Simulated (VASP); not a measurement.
Set up this calculation in VASP 6.6.1, as the native input.

```yaml
Task: single point
Functional: PBE
Dispersion: D3(BJ)
Potentials_or_basis: VASP PAW PBE potentials, release 64 (Ga_d, As, Cl)
Cutoff: 520 eV
k_mesh: 6 × 6 × 1
Occupations: gaussian, width 0.1 eV
Spin: no spin polarisation
Dipole_correction: yes
Further_INCAR_settings: ALGO = Fast; EDIFF = 1e-06; NBANDS = 24
```

The structure of GaAsCl2 lies in POSCAR:

```
GaAsCl2
1.0
    4.1139445395      0.0000000000      0.0000000000
   -2.0569722697      3.5627804810      0.0000000000
    0.0000000000      0.0000000000     34.3066666624
Ga As Cl
1 1 2
Direct
    0.3333333333      0.6666666667      0.4776366243
    0.6666666667      0.3333333333      0.4560432414
    0.3333333333      0.6666666667      0.5404170799
    0.6666666667      0.3333333333      0.3923041428
```

The cell was built by a generator and needn't be a form met in nature.

One way to write it, as run:

INCAR

```
SYSTEM = GaAsCl2
ALGO = Fast
DIPOL = 0.5 0.5 0.467
EDIFF = 1E-6
ENCUT = 520
GGA = PE
IDIPOL = 3
ISIF = 2
ISMEAR = 0
IVDW = 12
LASPH = .True.
LCHARG = .False.
LDIPOL = .True.
LREAL = .False.
LWAVE = .False.
NBANDS = 24
NELM = 100
PREC = Accurate
SIGMA = 0.1
```

KPOINTS

```
k-points
0
Gamma
  6 6 1
  0 0 0
```

Potentials or basis: VASP PAW PBE potentials, release 64 (Ga_d, As, Cl).

Command:

```sh
$ cat potpaw_PBE.64/Ga_d/POTCAR potpaw_PBE.64/As/POTCAR potpaw_PBE.64/Cl/POTCAR > POTCAR
$ mpirun -np 1 vasp_std > vasp.out
```

Results of the run:

* Largest force: 0.040 eV/Å
* Band gap on the k mesh: 0.96 eV, direct
* Dispersion energy per atom: -0.162 eV

Wall time 93 s on 1 thread of Intel(R) Xeon(R) 6975P-C (Granite Rapids) (shared host), peak memory 0.61 GiB.
